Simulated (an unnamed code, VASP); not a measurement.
**Hf2P2CO2 (Hf2CO2 MXene under blue phosphorene, AB): VASP beside the unnamed code**

One calculation is typed for both programs; each brings its own data sets. How far apart do they land? Of the first pair: The structure shown is the start of the unnamed-code relaxation below; VASP solves that cell, so the two are compared at the walk's first step.

Program: the unnamed code. Level of theory: plane waves, with VASP 6.6.1 beside it; PBE with D3(BJ). Results are calculated unless marked as measured.

### Step 1. The starting structure

The cell holds 7 atoms: 2 O, 2 Hf, 1 C and 2 P. Cell: a = 3.284 Å, b = 3.284 Å, c = 49.443 Å, α = 90.0°, β = 90.0°, γ = 120.0°. Vacuum lies along c.

### Step 2. The unnamed code: relaxation, PBE with D3(BJ)

The unnamed code runs on its default PAW (the set named soft_2) files.

The two programs are compared at the cell with which this relaxation starts, whose forces are those of its first step.

Input file input.yaml:

```yaml
crystal:
  lattice:
    - [3.2845, 0.0, 0.0]
    - [-1.64225, 2.8444604387, 0.0]
    - [0.0, 0.0, 49.4429467946]
  atoms:
    - { symbol: O, position: [0.3333333333, 0.6666666667, 0.4065291675] }
    - { symbol: Hf, position: [0.6666666667, 0.3333333333, 0.4303692033] }
    - { symbol: C, position: [0.0, 0.0, 0.4566166635] }
    - { symbol: Hf, position: [0.3333333333, 0.6666666667, 0.4828641236] }
    - { symbol: O, position: [0.6666666667, 0.3333333333, 0.5067041594] }
    - { symbol: P, position: [0.0, 0.0, 0.5683914212] }
    - { symbol: P, position: [0.6666666667, 0.3333333333, 0.5934708325] }
  periodic: [true, true, false]
kpoints:
  mp_grid: { grid: [12, 12, 1] }
hamiltonian:
  xc: pbe
  dispersion: d3bj
scf:
  occupations: { method: fermi_dirac, width: 0.05 }
  convergence: { dr2_threshold: 1.0e-09 }
relax:
  f_tol: 0.004
  max_steps: 90
  cell: {}
output:
  write_potential: true
  write_density: true
  volumetric_format: npy
```

Run with:

```
$ dft run input.yaml --threads 2 --pin off --max-ram 3072MiB --backend cpu --events-out ev --progress --plain --runs-dir out
```

Numbers of over 12 decimals in the logs are rounded to 6 here.

The program printed:

```text
Warning: relax.cell: scf.convergence.dr2_threshold = 1e-9 eV is looser than the 1.89040510664e-10 eV advised for a relaxation that steers and ends on the stress (1e-10 eV for each atom of the cell: 7, times the square of relax.cell.stress_2d_tol = 0.05 N/m over 19.2 Å (the atoms' height at the walk's start and 5 Å past either face), 2.598e-2 GPa, over a crystal's default 0.05). What an SCF threshold leaves in a stress goes as its square root, and in the free energy as the threshold itself, and one threshold admits the most on a small cell: [figures from the program's tests cut] Set scf.convergence.dr2_threshold to 1.89040510664e-10 eV or tighter. [rest of the remark cut]
Engine: dft, x86_64-unknown-linux-gnu
Pseudopotentials: kind: paw
Pseudopotential: O, paw, valence charge 6, recommended cutoff 420 eV (normal), O.paw
Pseudopotential: Hf, paw, valence charge 26, recommended cutoff 420 eV (normal), Hf.paw
Pseudopotential: C, paw, valence charge 4, recommended cutoff 420 eV (normal), C.paw
Pseudopotential: P, paw, valence charge 5, recommended cutoff 420 eV (normal), P.paw
Functional definition: PBE
  parameter kappa = 0.804
  parameter beta = 0.066725
  exchange = pbe_x(kappa = kappa, mu = beta*pi^2/3)
  correlation = pbe_c(beta = beta)
Crystal: 7 atoms, lattice volume = 461.927 Å³
Basis set: ecut = 420 eV, 9153 PW (Γ), exchange–correlation on 48×48×720 points (8 copies of the dense FFT grid, shifted against one another)
Bands: 47, of which v1, the nominal top of the filled ones, is band 39 counted from 1 (38 counted from 0)
Symmetry: 6 space group operations
Space group: P3m1 (ITA 156), of the structure as read, at distance tolerance 7.7e-5 Å
k-points: 19 of 144 (time reversal used)
Non-local potential: O, projectors of the file, l = 0: 2, l = 1: 2, l = 2: 1
Non-local potential: Hf, projectors of the file, l = 0: 3, l = 1: 2, l = 2: 2, l = 3: 3
Non-local potential: C, projectors of the file, l = 0: 2, l = 1: 2, l = 2: 1
Non-local potential: P, projectors of the file, l = 0: 2, l = 1: 2, l = 2: 2
PAW form: soft (Blöchl's): semilocal exchange-correlation on the pseudo side does not see the compensation charge
PAW one-centre angular grid: O, 110 points (default); XC on 64 Gauss nodes
PAW one-centre angular grid: Hf, 590 points (default); XC on 64 Gauss nodes
PAW one-centre angular grid: C, 110 points (default); XC on 64 Gauss nodes
PAW one-centre angular grid: P, 110 points (default); XC on 64 Gauss nodes
Initial density: superposition of atomic densities (neutral atoms: chi_scale 0, normalization atom), corrected by the library's trained network
Initial wavefunctions: pseudopotential atomic-orbital guess
Functional: x = pbe(κ = 0.804, μ = 0.219515), c = pbe(β = 0.066725)
SCF iter   1: F=—  HF=-34346.923565 eV  |F-HF|=—  |Δ(HF+E_count)|=         —  Δρ=2.65e-3  dr2=4.48e-1  ethr=1.77e-3  ⟨swp⟩=14.4  Hψ=6345  notcnv=0  defer=4
preconditioner: auto → Resta (q_TF=auto, 2.028 Å⁻¹)  ε∞=2.3  [insulator: Δε(μ)=0.811 eV  Ē_g=12.003 eV  σ=0.050 eV  W_gap=1.00  n_scr=30 (ndim 8)  ℏωp=13.6 eV  f_vac=0.748  D(μ)=0.00/eV (n_scr^D=0)  ε∞_Penn≈2.3  vacuum switching on, ρ_ref=1.0e-2 e/Å³]
SCF iter   2: F=—  HF=-34347.059323 eV  |F-HF|=—  |Δ(HF+E_count)|=   1.36e-1  Δρ=8.12e-3  dr2=1.05e1  ethr=5.74e-4  ⟨swp⟩=4.8  Hψ=1701  notcnv=0  defer=40  recentre
preconditioner: auto → LDOS  [metal: Δε(μ)=0.056 eV  Ē_g=12.324 eV  σ=0.050 eV  W_gap=0.26  n_scr=30 (ndim 8)  ℏωp=13.6 eV  f_vac=0.748  D(μ)=4.42/eV (n_scr^D=20)  β→1.0]
SCF iter   3: F=—  HF=-34346.908431 eV  |F-HF|=—  |Δ(HF+E_count)|=   1.51e-1  Δρ=1.85e-3  dr2=3.19e-1  ethr=5.74e-4  ⟨swp⟩=4.3  Hψ=1503  notcnv=0  defer=33
SCF iter   4: F=—  HF=-34346.885343 eV  |F-HF|=—  |Δ(HF+E_count)|=   2.31e-2  Δρ=1.48e-3  dr2=2.10e-1  ethr=4.08e-4  ⟨swp⟩=2.0  Hψ=1098  notcnv=0  defer=37
SCF iter   5: F=—  HF=-34346.861898 eV  |F-HF|=—  |Δ(HF+E_count)|=   2.34e-2  Δρ=6.85e-4  dr2=5.53e-2  ethr=2.69e-4  ⟨swp⟩=3.4  Hψ=1242  notcnv=0  defer=38
SCF iter   6: F=—  HF=-34346.885805 eV  |F-HF|=—  |Δ(HF+E_count)|=   2.39e-2  Δρ=2.07e-3  dr2=9.12e-1  ethr=7.09e-5  ⟨swp⟩=3.5  Hψ=1655  notcnv=0  defer=49  recentre
SCF iter   7: F=—  HF=-34346.858171 eV  |F-HF|=—  |Δ(HF+E_count)|=   2.76e-2  Δρ=2.84e-4  dr2=9.91e-4  ethr=7.09e-5  ⟨swp⟩=2.4  Hψ=1207  notcnv=0  defer=49
[...]
iter 1 solved again at ethr=2.73e-7 eV; its pass at ethr=3.10e-3 eV (dr2=2.13e-4 eV) is discarded
SCF iter   1: F=—  HF=-34347.786869 eV  |F-HF|=—  |Δ(HF+E_count)|=         —  Δρ=1.71e-6  dr2=1.34e-8  ethr=2.73e-7  ⟨swp⟩=6.4  Hψ=10584  notcnv=0
eigensolver tolerance schedule: the retry pair's looser diagonalisation over-reported the residual by 15847.89 of it (diagonalisation noise at an unbounded share of the residual, at the tolerance the schedule requests for it); recorded, not acted on — ethr = c·dr2/N_el stays at c = 1.0e-1
SCF iter   2: F=—  HF=-34347.786742 eV  |F-HF|=—  |Δ(HF+E_count)|=   1.27e-4  Δρ=1.12e-6  dr2=7.53e-9  ethr=1.72e-11  ⟨swp⟩=7.3  Hψ=4690  notcnv=0
SCF iter   3: F=—  HF=-34347.786742 eV  |F-HF|=—  |Δ(HF+E_count)|=   1.65e-9  Δρ=6.15e-7  dr2=2.02e-9  ethr=9.65e-12  ⟨swp⟩=2.7  Hψ=1345  notcnv=0
SCF iter   4: F=-34347.786742 eV  HF=-34347.786742 eV  |F-HF|=7.13e-10  |Δ(HF+E_count)|=  3.71e-10  Δρ=3.38e-7  dr2=6.15e-10  ethr=1.28e-12  ⟨swp⟩=20.7  Hψ=9841  notcnv=0
SCF 11 converged in 4 iterations: F = -34347.786742 eV  dr2 = 6.15e-10
relax step  11: F+E_penalty+E_count = -34347.78674183 eV  Δ(F+E_penalty+E_count) = +5.910e-5 eV  max|allowed force component| = 1.979e-4 eV/Å  Δτ_max = 0.0000 Å  P = -0.002 N/m  Ω = 454.690 Å³  fix = [c, alpha, beta]  reactions: c -0.000 N/m  stress off target by 2.39e-3 N/m on what of the cell is left free  SCF on the basis re-selected at this cell (its energy is not comparable with the rows above)  (4 SCF iters)
basis re-selected at this cell: Δ(F+E_penalty+E_count) = +5.910e-5 eV, ΔP = -0.001 N/m vs the last step (what re-selecting the basis moved, of the pressure what is left beyond the Pulay correction that the steps carried, after the strain that the cell walked since its last selection, with what the two solves' SCF thresholds leave and, on support functions, any second-order correction that the steps lacked; it is no m [...]
WARN: The output density's exchange-correlation potential varies sharply where the density is thin. Do not read a vacuum level from v_tot or v_xc, or from such a field of the output density. On a cell that repeats whose density bears no net charge and no dipole along the vacuum's axis use v_es (v_loc + v_h of the components); under efield.dipole_correction with no amplitude use v_es + v_field, which holds any externa [...]
SCF converged after 4 iterations
Free energy (F): -34347.786742 eV
Harris-Foulkes:  -34347.786742 eV  (|F-HF|=7.13e-10)
Internal energy: -34347.786738 eV  (E = F + TS)
E sigma→0 (E₀):  -34347.786740 eV
Entropy (-TS):   -0.000004 eV (-0.001 meV/atom)
Fermi energy:    -4.996861 eV
--- Per-component energies (eV) ---
  E_band       = -1580.863337
  E_kinetic    = 1422.251822
  E_local      = -587304.101678  (includes V_loc(G=0)·N_el)
  E_nonlocal   = -2295.897177
  E_hartree    = 292372.108779
  E_xc         = -918.565979
  E_vxc        = -901.610257  (∫ρ·V_xc dr)
  E_paw        = -15408.803823  (= ΣΔE_a)
  E_vpaw       = 2754.277955  (= ΣTr[D̂ρ^β])
  E_aug_tail   = 0.004907  (compensation charges beyond the density's cutoff)
  E_ewald      = 277786.821407
  E_disp       = -1.604996  (pairwise vdW)
  E_smearing   = -0.000004  (= −TS)
  E_closure    = -0.000000  (closes the sum)
  Σ components = -34347.786742   (vs F -34347.786742, Δ=0.00e0)
--- Forces (eV/Å), atoms counted from 1 ---
  atom   1  O      0.00000000     0.00000000    -0.00010165
  atom   2  Hf     0.00000000     0.00000000     0.00019773
  atom   3  C      0.00000000     0.00000000    -0.00008031
  atom   4  Hf    -0.00000000    -0.00000000    -0.00007352
  atom   5  O     -0.00000000    -0.00000000     0.00001970
  atom   6  P      0.00000000     0.00000000     0.00000215
  atom   7  P     -0.00000000    -0.00000000     0.00003436
  max |Σ_I F_I| component: 1.54e-6 eV/Å
--- 2D stress c σ (N/m, compression-positive) ---
       -0.002387      -0.000000       0.000000
       -0.000000      -0.002387      -0.000000
        0.000000      -0.000000      -0.000000
  P = ½ c Tr σ = -0.0024 N/m
--- Band table (eV; the first three rows and the last of 19) ---
  k-point 0: bands = [... 35 lower, -6.1831, -6.1831, -5.4484, -5.4484, -3.1833, -3.1833, -2.8318, -2.1538, ... 4 higher]
  k-point 1: bands = [... 35 lower, -6.4383, -6.1988, -6.0000, -5.7042, -3.2525, -2.8641, -2.6807, -2.4594, ... 4 higher]
  k-point 2: bands = [... 35 lower, -6.9869, -6.5739, -6.1571, -6.1083, -3.6373, -3.1428, -2.2873, -2.2579, ... 4 higher]
  k-point 18: bands = [... 35 lower, -7.9451, -7.9008, -7.8451, -7.7253, -4.0487, -2.8479, -1.8422, -1.8333, ... 4 higher]
  the weakly bound empty levels are not read free of the cell's end (no_gap_told)
--- Relaxed structure (9 steps of the walk, 9 accepted, 2 SCFs on fresh bases) ---
  F+E_penalty+E_count = -34347.78674183 eV   max|allowed force component| = 1.979e-4 eV/Å   (the final SCF, on the basis selected at the relaxed cell)
  cell:  # Å, volume = 454.6901 Å³
    - [3.258669, 0, 0]
    - [-1.629334, 2.822090, 0]
    - [0, 0, 49.4429467946]
  atoms:
    - { symbol: O, position: [0.333333, 0.666667, 0.411336] }
    - { symbol: Hf, position: [0.666667, 0.333333, 0.430342] }
    - { symbol: C, position: [1.4727448285401785e-17, 7.401486830888825e-17, 0.458165] }
    - { symbol: Hf, position: [0.333333, 0.666667, 0.485988] }
    - { symbol: O, position: [0.666667, 0.333333, 0.504889] }
    - { symbol: P, position: [1.472744828539879e-17, 7.401486830888226e-17, 0.564550] }
    - { symbol: P, position: [0.666667, 0.333333, 0.589677] }
```

Elapsed: 11 min, on 2 threads of Intel Xeon at 2.50GHz (Skylake/Cascade Lake), shared host; peak memory 0.88 GiB.

The column dr2 measures how far the density is from self-consistency, as an energy; F and HF (Harris–Foulkes) agree once it is small.

### Step 3. VASP: single point, PBE with D3(BJ), start cell, pair 1

The same cell, functional, mesh and smearing now go to VASP, with its own data sets.

Lines of VASP's logs that name or quote its potential files are left out.

Input file INCAR:

```
SYSTEM = Hf2P2CO2
PREC = Accurate
ENCUT = 520
EDIFF = 1E-06
NELM = 120
ISMEAR = -1
SIGMA = 0.05
LREAL = .FALSE.
ALGO = Normal
GGA = PE
IVDW = 12
NBANDS = 30
LASPH = .TRUE.
LORBIT = 11
LWAVE = .FALSE.
LCHARG = .FALSE.
ISIF = 2
LDIPOL = .TRUE.
IDIPOL = 3
DIPOL = 0.5 0.5 0.492
LVHAR = .TRUE.
GGA_COMPAT = .FALSE.
EFERMI = MIDGAP
NELMDL = -8
KPAR = 2
```

Input file POSCAR:

```
Hf2P2CO2
1.0
    3.2845000000      0.0000000000      0.0000000000
   -1.6422500000      2.8444600000      0.0000000000
    0.0000000000      0.0000000000     49.4429470000
O Hf C P
2 2 1 2
Direct
    0.3333333919      0.6666667839      0.4065291658
    0.6666666081      0.3333332161      0.5067041615
    0.6666666081      0.3333332161      0.4303692092
    0.3333333919      0.6666667839      0.4828641181
    0.0000000000      0.0000000000      0.4566166535
    0.0000000000      0.0000000000      0.5683914229
    0.6666666081      0.3333332161      0.5934708342
```

Input file KPOINTS:

```
Automatic mesh
0
Gamma
12 12 1
0 0 0
```

PAW data sets: O, Hf_pv, C and P (PBE family, release 64).

Run with:

```
$ mpirun -np 2 vasp_std
```

The program printed:

```text
[banner, memory and clock lines left out]
running    2 mpi-ranks, on    1 nodes
 distrk:  each k-point on    1 cores,    2 groups
 distr:  one band on    1 cores,    1 groups

 POSCAR found type information on POSCAR O HfC P
 POSCAR found :  4 types and       7 ions
 LDA part: xc-table for (Slater+PW92), standard interpolation
 POSCAR, INCAR and KPOINTS ok, starting setup
 FFT: planning ... GRIDC
 FFT: planning ... GRID_SOFT
 FFT: planning ... GRID
 WAVECAR not read
 entering main loop
       N       E                     dE             d eps       ncg     rms          rms(c)
DAV:   1     0.333027864113E+03    0.33303E+03   -0.20198E+04  1420   0.116E+03
DAV:   2    -0.144710988984E+02   -0.34750E+03   -0.33447E+03  1610   0.252E+02
DAV:   3    -0.673359456078E+02   -0.52865E+02   -0.52231E+02  1350   0.969E+01
DAV:   4    -0.695502479680E+02   -0.22143E+01   -0.22029E+01  1488   0.214E+01
DAV:   5    -0.696168314275E+02   -0.66583E-01   -0.66502E-01  1506   0.341E+00
DAV:   6    -0.696193059325E+02   -0.24745E-02   -0.24737E-02  1560   0.666E-01
DAV:   7    -0.696193961340E+02   -0.90202E-04   -0.90191E-04  1578   0.115E-01
DAV:   8    -0.696193987298E+02   -0.25958E-05   -0.25953E-05  1520   0.194E-02    0.730E+01
DAV:   9    -0.643683607847E+02    0.52510E+01   -0.84204E+01  1420   0.374E+01    0.517E+01
DAV:  10    -0.407341008710E+03   -0.34297E+03   -0.37815E+03  1622   0.116E+02    0.113E+02
DAV:  11    -0.214453447423E+03    0.19289E+03   -0.30042E+02  1520   0.767E+01    0.591E+01
DAV:  12    -0.573322209402E+02    0.15712E+03   -0.24614E+03  1946   0.707E+01    0.871E+01
DAV:  13    -0.827410084273E+02   -0.25409E+02   -0.39787E+02  1736   0.759E+01    0.364E+01
DAV:  14    -0.692317919919E+02    0.13509E+02   -0.13306E+02  1688   0.275E+01    0.229E+01
[...]
DAV:  54    -0.604157417561E+02   -0.90752E-04   -0.79229E-05  1410   0.496E-02    0.645E-02
DAV:  55    -0.604157493468E+02   -0.75907E-05   -0.16092E-05  1362   0.203E-02    0.619E-02
DAV:  56    -0.604157021551E+02    0.47192E-04   -0.19356E-05  1528   0.270E-02    0.648E-02
DAV:  57    -0.604156731057E+02    0.29049E-04   -0.17968E-05  1304   0.277E-02    0.744E-02
DAV:  58    -0.604156408384E+02    0.32267E-04   -0.81471E-05  1624   0.586E-02    0.954E-02
DAV:  59    -0.604156577790E+02   -0.16941E-04   -0.41923E-05  1528   0.351E-02    0.112E-01
DAV:  60    -0.604156493976E+02    0.83814E-05   -0.79559E-06  1208   0.134E-02    0.106E-01
DAV:  61    -0.604156503106E+02   -0.91307E-06   -0.12009E-06   928   0.831E-03
   1 F= -.61951147E+02 E0= -.61946676E+02  d E =-.894159E-02
```

OUTCAR, selected parts (step 3):

```text
ion  position               nearest neighbor table
   1  0.333  0.667  0.407-   3 2.23   3 2.23   3 2.23
   2  0.667  0.333  0.507-   4 2.23   4 2.23   4 2.23
   3  0.667  0.333  0.430-   1 2.23   1 2.23   1 2.23   5 2.30   5 2.30   5 2.30   4 3.21   4 3.21
                             4 3.21
   4  0.333  0.667  0.483-   2 2.23   2 2.23   2 2.23   5 2.30   5 2.30   5 2.30   3 3.21   3 3.21
                             3 3.21
   5  0.000  0.000  0.457-   3 2.30   3 2.30   3 2.30   4 2.30   4 2.30   4 2.30
   6  0.000  0.000  0.568-   7 2.27   7 2.27   7 2.27
   7  0.667  0.333  0.593-   6 2.27   6 2.27   6 2.27

  LATTYP: Found a hexagonal cell.
 ALAT       =     3.2845000000
 C/A-ratio  =    15.0534166540

 Subroutine GETGRP returns: Found  6 space group operations
 (whereof  6 operations were pure point group operations)

The static configuration has the point symmetry C_3v.

 Found     19 irreducible k-points:

   k-points           NKPTS =     19   k-points in BZ     NKDIM =     19   number of bands    NBANDS=     30

   dimension x,y,z NGX =    24 NGY =   24 NGZ =  378
   dimension x,y,z NGXF=    48 NGYF=   48 NGZF=  756

   ENCUT  =  520.0 eV  38.22 Ry    6.18 a.u.   6.11  6.11 91.93*2*pi/ulx,y,z

   NELECT =      46.0000    total number of electrons

 k-points in reciprocal lattice and weights: Automatic mesh
   0.00000000  0.00000000  0.00000000       0.007
   0.08333333  0.00000000  0.00000000       0.042
   0.16666667  0.00000000  0.00000000       0.042
   0.25000000  0.00000000  0.00000000       0.042
   0.33333333 -0.00000000  0.00000000       0.042
   0.41666667  0.00000000  0.00000000       0.042
   0.50000000  0.00000000  0.00000000       0.021
   0.08333333  0.08333333  0.00000000       0.042
   0.16666667  0.08333333  0.00000000       0.083
[...]
0.33333333  0.25000000  0.00000000       0.083
   0.33333333  0.33333333  0.00000000       0.014

 dipolmoment           0.000000      0.000000     -0.049215 electrons x Angstroem

 average (electrostatic) potential at core
       1 -78.7267       2 -78.8636       3 -46.3406       4 -46.3958       5 -57.5298
       6 -92.2092       7 -92.2057

 E-fermi :  -3.9537

 k-point     1 :       0.0000    0.0000    0.0000
  band No.  band energies     occupation
    ...
     19      -4.7482      2.00000
     20      -4.7482      2.00000
     21      -4.2555      1.99522
     22      -4.2485      1.99451
     23      -4.2485      1.99451
     24      -2.2647      0.00000
     25      -2.2647      0.00000
     26      -1.8368      0.00000
     27      -0.3270      0.00000
     28      -0.2238      0.00000
    ...

 k-point     2 :       0.0833    0.0000    0.0000
  band No.  band energies     occupation
    ...
     19      -5.2227      2.00000
     20      -5.1081      2.00000
     21      -4.9461      2.00000
     22      -4.4947      1.99996
     23      -4.2171      1.98974
     24      -2.3798      0.00000
     25      -2.0192      0.00000
     26      -1.6791      0.00000
     27      -0.5352      0.00000
     28       0.0182      0.00000
    ...

 k-point     3 :       0.1667    0.0000    0.0000
  band No.  band energies     occupation
    ...
     19      -6.1982      2.00000
     20      -5.3201      2.00000
     21      -5.1226      2.00000
     22      -5.0269      2.00000
     23      -4.1439      1.95639
     24      -2.8143      0.00000
     25      -1.4755      0.00000
     26      -1.2505      0.00000
     27      -1.1771      0.00000
     28       0.0021      0.00000
    ...

 Edisp (eV)   -1.53550

  Total      -5.80132    -5.80132    -4.70949     0.00000    -0.00000     0.00000
  in kB     -20.12166   -20.12165   -16.33470     0.00000    -0.00000     0.00000
  external pressure =      -18.86 kB  Pullay stress =        0.00 kB

  energy-cutoff  :      520.00
  volume of cell :      461.93
      direct lattice vectors                 reciprocal lattice vectors
     3.284500000  0.000000000  0.000000000     0.304460344  0.175780289  0.000000000
    -1.642250000  2.844460000  0.000000000     0.000000000  0.351560577  0.000000000
     0.000000000  0.000000000 49.442947000     0.000000000  0.000000000  0.020225332

 POSITION                                       TOTAL-FORCE (eV/Angst)
 -----------------------------------------------------------------------------------
     -0.00000      1.89631     20.10000        -0.000000     -0.000000      3.241824
      1.64225      0.94815     25.05295        -0.000000      0.000000     -2.974882
      1.64225      0.94815     21.27872         0.000000     -0.000000     -4.558283
     -0.00000      1.89631     23.87422        -0.000000     -0.000000      4.253862
      0.00000      0.00000     22.57647         0.000000     -0.000000      0.115972
      0.00000      0.00000     28.10295         0.000000     -0.000000      0.100032
      1.64225      0.94815     29.34295         0.000000     -0.000000     -0.178527
 -----------------------------------------------------------------------------------
    total drift:                               -0.000000      0.000073      0.000156

  FREE ENERGIE OF THE ION-ELECTRON SYSTEM (eV)
  ---------------------------------------------------
  free  energy   TOTEN  =       -61.9511469969 eV

  energy  without entropy=      -61.9422054103  energy(sigma->0) =      -61.94667620

 vacuum level on the upper side and lower side of the slab         2.007         2.956

 total charge
# of ion       s       p       d       tot
------------------------------------------
    1        1.571   3.370   0.000   4.941
    2        1.570   3.378   0.000   4.949
    3        0.307   6.595   1.489   8.390
    4        0.307   6.595   1.491   8.392
    5        0.866   1.581   0.000   2.447
    6        1.101   1.345   0.000   2.446
    7        1.095   1.354   0.000   2.449
--------------------------------------------------
tot          6.817  24.218   2.979  34.014

[... 3 further parts left out ...]
```

(Continued in part 2 of 2.)

[Lines on the potential files, build, host, timing and source positions are cut from VASP's logs without a mark.]

[Logs are printed without paths, hosts, clocks, repeated set-up lines and the standing remarks that a program may print on its own settings, such as how far it seeks lower states.]

[Hosts, paths, dates, database ids (printed as entryN), source tags and the programs' standing remarks are cut or masked in the printed files.]

[VASP runs that did not converge can be left out without a line of their own.]
